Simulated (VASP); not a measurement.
# CdRe3 (Pm-3m) in VASP: further runs

Runs on CdRe3. Level: PBEsol. Tasks: single point, relaxation of volume and atoms at fixed shape.

Program: VASP 6.6.1. These are calculated values, not measurements. Logs are shortened: lines on timing, memory, paths and dates and some standing lists are left out, and cuts for length are marked.

## Step 1: The cell of the first run

It takes space group Pm-3m (No. 221, cubic). Conventional cell: a = 3.939 Å, b = 3.939 Å, c = 3.939 Å, α = 90.00°, β = 90.00°, γ = 90.00°. Within 3.7 Å of Cd (site symmetry m-3m) lie 12 Re at 2.79 Å. Re (site symmetry 4/mmm) has 4 Cd at 2.79 Å and 8 Re at 2.79 Å within 3.7 Å.

## Step 2: Single point, PBEsol

INCAR

```
PREC = Accurate
ENCUT = 520
EDIFF = 1E-7
ISMEAR = 0
SIGMA = 0.05
LREAL = False
LASPH = True
NELM = 100
ALGO = Normal
ISIF = 2
LWAVE = False
LCHARG = False
GGA = PS
NBANDS = 24
```

KPOINTS

```
regular mesh
0
Gamma
  6 6 6
```

POSCAR

```
CdRe3
1.0
    3.9393627264      0.0000000000      0.0000000000
    0.0000000000      3.9393627264      0.0000000000
    0.0000000000      0.0000000000      3.9393627264
Cd Re
1 3
Direct
    0.0000000000      0.0000000000      0.0000000000
    0.0000000000      0.5000000000      0.5000000000
    0.5000000000      0.0000000000      0.5000000000
    0.5000000000      0.5000000000      0.0000000000
```

Potentials or basis: VASP PAW PBE potentials, release 64 (Cd, Re).

Run with:

```bash
$ cat potpaw_PBE.64/Cd/POTCAR potpaw_PBE.64/Re/POTCAR > POTCAR
$ mpirun -np 1 vasp_std > vasp.out
```

OUTCAR:

```text
PREC = Accurate
   ENCUT = 520
   EDIFF = 1E-7
   ISMEAR = 0
   LREAL = False
   LASPH = True
   NELM = 100
   ISIF = 2
   GGA = PS

 ion  position               nearest neighbor table
   1  0.000  0.000  0.000-   2 2.79   3 2.79   4 2.79   2 2.79   3 2.79   2 2.79   4 2.79   2 2.79
                             3 2.79   4 2.79   3 2.79   4 2.79
   2  0.000  0.500  0.500-   1 2.79   3 2.79   4 2.79   1 2.79   4 2.79   1 2.79   3 2.79   1 2.79
                             3 2.79   4 2.79   4 2.79   3 2.79
   3  0.500  0.000  0.500-   1 2.79   2 2.79   4 2.79   1 2.79   4 2.79   2 2.79   4 2.79   4 2.79
                             1 2.79   2 2.79   1 2.79   2 2.79
   4  0.500  0.500  0.000-   1 2.79   2 2.79   3 2.79   2 2.79   3 2.79   1 2.79   3 2.79   3 2.79
                             1 2.79   2 2.79   2 2.79   1 2.79

  LATTYP: Found a simple cubic cell.
 ALAT       =     3.9393627264

  Lattice vectors:

 A1 = (   3.9393627264,   0.0000000000,   0.0000000000)
 A2 = (   0.0000000000,   3.9393627264,   0.0000000000)
 A3 = (   0.0000000000,   0.0000000000,   3.9393627264)

Analysis of symmetry for initial positions (statically):
=====================================================================
 Subroutine PRICEL returns:
 Original cell was already a primitive cell.

 Routine SETGRP: Setting up the symmetry group for a
 simple cubic supercell.

 Subroutine GETGRP returns: Found 48 space group operations
 (whereof 48 operations were pure point group operations)
 out of a pool of 48 trial point group operations.

The static configuration has the point symmetry O_h .

Analysis of symmetry for dynamics (positions and initial velocities):
=====================================================================
 Subroutine PRICEL returns:
 Original cell was already a primitive cell.

 Routine SETGRP: Setting up the symmetry group for a
 simple cubic supercell.

 Subroutine GETGRP returns: Found 48 space group operations
 (whereof 48 operations were pure point group operations)
 out of a pool of 48 trial point group operations.

The dynamic configuration has the point symmetry O_h .

 Subroutine INISYM returns: Found 48 space group operations
 (whereof 48 operations are pure point group operations),
 and found     1 'primitive' translations

----------------------------------------------------------------------------------------

                                     Primitive cell

  volume of cell :      61.1333

  direct lattice vectors                    reciprocal lattice vectors
     3.939362726  0.000000000  0.000000000     0.253848165  0.000000000  0.000000000
     0.000000000  3.939362726  0.000000000     0.000000000  0.253848165  0.000000000
     0.000000000  0.000000000  3.939362726     0.000000000  0.000000000  0.253848165

  length of vectors
     3.939362726  3.939362726  3.939362726     0.253848165  0.253848165  0.253848165

  position of ions in fractional coordinates (direct lattice)
     0.000000000  0.000000000  0.000000000
     0.000000000  0.500000000  0.500000000
     0.500000000  0.000000000  0.500000000
     0.500000000  0.500000000  0.000000000

  ion indices of the primitive-cell ions
   primitive index   ion index
                 1           1
                 2           2
                 3           3
                 4           4

----------------------------------------------------------------------------------------

 KPOINTS: regular mesh

Automatic generation of k-mesh.
 Grid dimensions read from file:
 generate k-points for:    6    6    6

 Generating k-lattice:

  Cartesian coordinates                     Fractional coordinates (reciprocal lattice)
     0.042308028  0.000000000  0.000000000     0.166666667  0.000000000  0.000000000
     0.000000000  0.042308028  0.000000000     0.000000000  0.166666667  0.000000000
     0.000000000  0.000000000  0.042308028     0.000000000  0.000000000  0.166666667

  Length of vectors
     0.042308028  0.042308028  0.042308028

  Shift w.r.t. Gamma in fractional coordinates (k-lattice)
     0.000000000  0.000000000  0.000000000

 Subroutine IBZKPT returns following result:
 ===========================================

 Found     20 irreducible k-points:

 Following reciprocal coordinates:
            Coordinates               Weight
  0.000000  0.000000  0.000000      1.000000
  0.166667  0.000000  0.000000      6.000000
  0.333333  0.000000  0.000000      6.000000
  0.500000  0.000000  0.000000      3.000000
  0.166667  0.166667  0.000000     12.000000
  0.333333  0.166667  0.000000     24.000000
[... 12 lines left out ...]
  0.500000  0.500000  0.333333      6.000000
  0.500000  0.500000  0.500000      1.000000
   k-points           NKPTS =     20   k-points in BZ     NKDIM =     20   number of bands    NBANDS=     24
   number of dos      NEDOS =    301   number of ions     NIONS =      4
   total plane-waves  NPLWV =  27000
   dimension x,y,z NGX =    30 NGY =   30 NGZ =   30
   dimension x,y,z NGXF=    60 NGYF=   60 NGZF=   60
   ions per type =               1   3
   NGX,Y,Z   is equivalent  to a cutoff of  12.66, 12.66, 12.66 a.u.
   NGXF,Y,Z  is equivalent  to a cutoff of  25.32, 25.32, 25.32 a.u.
 SYSTEM =  unknown system
   PREC   = accura    normal or accurate (medium, high low for compatibility)
   ISTART =      0    job   : 0-new  1-cont  2-samecut
   ICHARG =      2    charge: 1-file 2-atom 10-const
   ISPIN  =      1    spin polarized calculation?
   LNONCOLLINEAR =      F non collinear calculations
   LSORBIT =      F    spin-orbit coupling
   LASPH  =      T    aspherical Exc in radial PAW
   ENCUT  =  520.0 eV  38.22 Ry    6.18 a.u.   7.32  7.32  7.32*2*pi/ulx,y,z
   NELM   =    100;   NELMIN=  2; NELMDL= -5     # of ELM steps
   EDIFF  = 0.1E-06   stopping-criterion for ELM
   LREAL  =      F    real-space projection
   EDIFFG = 0.1E-05   stopping-criterion for IOM
   NSW    =      0    number of steps for IOM
   IBRION =     -1    ionic relax: 0-MD 1-quasi-New 2-CG
   NFREE  =      0    steps in history (QN), initial steepest desc. (CG)
   ISIF   =      2    stress and relaxation
   ISYM   =      2    0-nonsym 1-usesym 2-fastsym
   POTIM  = 0.5000    time-step for ionic-motion
   TEBEG  =    0.0;   TEEND  =   0.0 temperature during run
   PSTRESS=    0.0 pullay stress
   NELECT =      33.0000    total number of electrons
   NUPDOWN=      -1.0000    fix difference up-down
   EMIN   =  10.00;   EMAX   =-10.00  energy-range for DOS
   EFERMI =   0.00;   METHOD = LEGACY
   ISMEAR =     0;   SIGMA  =   0.05  broadening in eV -4-tet -1-fermi 0-gaus
   EFERMI_NEDOS =   21; number of points for ismear=-14 and -15
   IALGO  =     38    algorithm
   IMIX   =      4    mixing-type and parameters
     AMIX     =   0.40;   BMIX     =  1.00
     AMIX_MAG =   1.60;   BMIX_MAG =  1.00
  volume/ion in A,a.u.               =      15.28       103.14
  Fermi-wavevector in a.u.,A,eV,Ry     =   1.332969  2.518947 24.174932  1.776807
  Thomas-Fermi vector in A             =   2.461864
   LORBIT       =      0    0 simple, 1 ext, 2 COOP (PROOUT), +10 PAW based schemes
   GGA     = PS    functional components
   LHFCALC =     F    Hartree Fock is set to
   AEXX    =    0.0000 exact exchange contribution
   IVDW    =     0    specifies the selected vdW correction
   LEPSILON=     F    determine dielectric tensor
   LRPA    =     F    only Hartree local field effects (RPA)
 non-spin polarized calculation
 Gauss-broadening in eV      SIGMA  =   0.05
  energy-cutoff  :      520.00
  volume of cell :       61.13
 maximum number of plane-waves:      1664
 NGX is ok and might be reduce to    30
   NGX = 15   NGY = 15   NGZ = 15

 number of electron      33.0000016 magnetization

 Free energy of the ion-electron system (eV)
  ---------------------------------------------------
  ext. energy  EPLUGINS =         0.00000000
  ---------------------------------------------------
  free energy    TOTEN  =       -38.25841281 eV

  energy without entropy =      -38.24935734  energy(sigma->0) =      -38.25388508

 E-fermi :   7.2360     XC(G=0): -13.5086

 val. band max:        7.2190956023   @ k =   0.5000   0.5000   0.5000
 cond. band min:       7.2403249736   @ k =   0.3333   0.1667   0.1667
 fundamental gap:      0.0212293712
 Fermi energy:         7.2360441547

 k-point     1 :       0.0000    0.0000    0.0000
  band No.  band energies     occupation
      1      -3.3894      2.00000
      2      -2.9138      2.00000
      3      -2.9138      2.00000
      4      -2.6444      2.00000
      5      -2.6444      2.00000
      6      -2.6444      2.00000
[... 16 lines left out ...]
     23      11.2475      0.00000
     24      11.2475      0.00000

 k-point     2 :       0.1667    0.0000    0.0000
  band No.  band energies     occupation
      1      -3.0206      2.00000
      2      -2.8204      2.00000
      3      -2.7805      2.00000
      4      -2.6135      2.00000
      5      -2.5608      2.00000
      6      -2.5608      2.00000
[... 16 lines left out ...]
     23      11.6244      0.00000
     24      11.6244      0.00000

 k-point     3 :       0.3333    0.0000    0.0000
  band No.  band energies     occupation
      1      -2.6325      2.00000
      2      -2.5923      2.00000
      3      -2.5501      2.00000
      4      -2.3804      2.00000
      5      -2.3804      2.00000
      6      -1.8594      2.00000
[... 16 lines left out ...]
     23      13.3739      0.00000
     24      13.3783      0.00000
[... 406 lines left out ...]
 k-point    19 :       0.5000    0.5000    0.3333
  band No.  band energies     occupation
      1      -2.8005      2.00000
      2      -2.7342      2.00000
      3      -2.7342      2.00000
      4      -2.1654      2.00000
      5      -2.0796      2.00000
      6      -0.1735      2.00000
[... 16 lines left out ...]
     23      10.8801      0.00000
     24      10.8801      0.00000

 k-point    20 :       0.5000    0.5000    0.5000
  band No.  band energies     occupation
      1      -2.8538      2.00000
      2      -2.8538      2.00000
      3      -2.8538      2.00000
      4      -2.1099      2.00000
      5      -2.1099      2.00000
      6      -0.4201      2.00000
[... 16 lines left out ...]
     23      10.5174      0.00000
     24      10.5174      0.00000

------------------------ aborting loop because EDIFF is reached ----------------------------------------

  FORCE on cell =-STRESS in cart. coord.  units (eV):
  Direction    XX          YY          ZZ          XY          YZ          ZX
  --------------------------------------------------------------------------------------
  -------------------------------------------------------------------------------------
  Total        0.3402546      0.3402546      0.3402546     -0.0000000      0.0000000     -0.0000000
  in kB        8.9173689      8.9173689      8.9173689     -0.0000000      0.0000000     -0.0000000
  external PRESSURE =       8.9173689 kB  Pullay stress =       0.0000000 kB

 VOLUME and BASIS-vectors are now :
 -----------------------------------------------------------------------------
  energy-cutoff  :      520.00
  volume of cell :       61.13
      direct lattice vectors                 reciprocal lattice vectors
     3.939362726  0.000000000  0.000000000     0.253848165  0.000000000  0.000000000
     0.000000000  3.939362726  0.000000000     0.000000000  0.253848165  0.000000000
     0.000000000  0.000000000  3.939362726     0.000000000  0.000000000  0.253848165

 POSITION                                       TOTAL-FORCE (eV/Angst)
 -----------------------------------------------------------------------------------
      0.00000      0.00000      0.00000         0.000000      0.000000      0.000000
      0.00000      1.96968      1.96968         0.000000      0.000000      0.000000
      1.96968      0.00000      1.96968         0.000000      0.000000      0.000000
      1.96968      1.96968      0.00000         0.000000      0.000000      0.000000
 -----------------------------------------------------------------------------------
    total drift:                                0.000000      0.000000     -0.000000

  FREE ENERGIE OF THE ION-ELECTRON SYSTEM (eV)
  ---------------------------------------------------
  free  energy   TOTEN  =       -38.2584128143 eV

  energy  without entropy=      -38.2493573428  energy(sigma->0) =      -38.25388508
```

Wall time 21 s (1 thread of AMD EPYC 9R45 (Zen 5), shared host); peak memory 0.15 GiB.

Results:

```yaml
Free_energy: -38.2584 eV
Pressure: 0.9 GPa
Band_gap_on_the_k_mesh: zero (an odd number of electrons rules out a gap without spin polarisation)
```

Levels at points of the mesh, in eV from the Fermi level:
```
           k point  band 14  band 15  band 16  band 17  band 18  band 19
(0.00, 0.00, 0.00)     0.23     0.23     1.06     1.06     1.06     1.87
(0.50, 0.00, 0.00)    -1.87    -1.70    -0.78    -0.44    -0.12    -0.11
(0.50, 0.50, 0.00)    -1.64    -1.64    -0.72    -0.69    -0.69     0.19
(0.50, 0.50, 0.50)    -1.51    -1.51    -0.07    -0.02    -0.02    -0.02
```

Caveat: the PAW data sets were made with another functional, which shifts forces and pressure a little; spin-orbit coupling is left out, which moves the levels of the heavy elements.

## Step 3: Relaxation of volume and atoms at fixed shape, PBEsol

This run uses another cell than the first one, of 16.27 Å³/atom.

INCAR

```
ALGO = Normal
EDIFF = 1E-6
EDIFFG = -0.02
ENCUT = 600
GGA = PS
IBRION = 2
ISIF = 8
ISMEAR = 0
LASPH = True
LCHARG = False
LREAL = False
LWAVE = False
NELM = 60
NSW = 80
PREC = Accurate
SIGMA = 0.05
```

KPOINTS

```
k-points
0
Gamma
  6 6 6
```

POSCAR

```
CdRe3
1.0
    4.0225000000      0.0000000000      0.0000000000
    0.0000000000      4.0225000000      0.0000000000
    0.0000000000      0.0000000000      4.0225000000
Cd Re
1 3
Direct
    0.0000000000      0.0000000000      0.0000000000
    0.0000000000      0.5000000000      0.5000000000
    0.5000000000      0.0000000000      0.5000000000
    0.5000000000      0.5000000000      0.0000000000
```

Potentials or basis: VASP PAW PBE potentials, release 64 (Cd, Re).

Run with:

```bash
$ cat potpaw_PBE.64/Cd/POTCAR potpaw_PBE.64/Re/POTCAR > POTCAR
$ mpirun -np 1 vasp_std > vasp.out
```

It took 72 s on 1 thread of AMD EPYC 9R45 (Zen 5), shared host; peak memory 0.18 GiB.

It converged, with:

- Free energy: -38.2626 eV
- Relaxed volume: 15.33 Å³/atom
- Relaxed cell: a = 3.943 Å, b = 3.943 Å, c = 3.943 Å, α = 90.00°, β = 90.00°, γ = 90.00°
- Space group after relaxing (to 0.1 Å): Pm-3m (No. 221)
- Energy gained by relaxing: 47.6 meV/atom
- Ionic steps: 5
- Pressure after relaxing: 0.1 GPa

Step by step:
```csv
step,energy change (eV),largest force (eV/Å),pressure (GPa),volume (Å³)
1,0.0000,0.0000,-15.28,65.09
2,1.8165,0.0000,77.29,51.53
3,-0.1892,0.0000,-1.21,61.58
4,-0.1902,0.0000,-0.28,61.39
5,-0.1903,0.0000,0.07,61.32
```

Final structure:
```xyz
4
Lattice="3.9433 0.0000 0.0000 0.0000 3.9433 0.0000 0.0000 0.0000 3.9433" Properties=species:S:1:pos:R:3 pbc="T T T"
Cd    0.0000    0.0000    0.0000
Re    0.0000    1.9716    1.9716
Re    1.9716    0.0000    1.9716
Re    1.9716    1.9716    0.0000
```

Levels at points of the mesh, in eV from the Fermi level:
```csv
k point,band 14,band 15,band 16,band 17,band 18,band 19
"(0.00, 0.00, 0.00)",0.22,0.22,1.06,1.06,1.06,1.86
"(0.50, 0.00, 0.00)",-1.86,-1.69,-0.78,-0.44,-0.12,-0.11
"(0.50, 0.50, 0.00)",-1.63,-1.63,-0.71,-0.68,-0.68,0.19
"(0.50, 0.50, 0.50)",-1.50,-1.50,-0.07,-0.02,-0.02,-0.02
```

Caveat: the highest band is partly filled, so the run has too few bands; the PAW data sets were made with another functional, which shifts forces and pressure a little; spin-orbit coupling is left out, which moves the levels of the heavy elements.
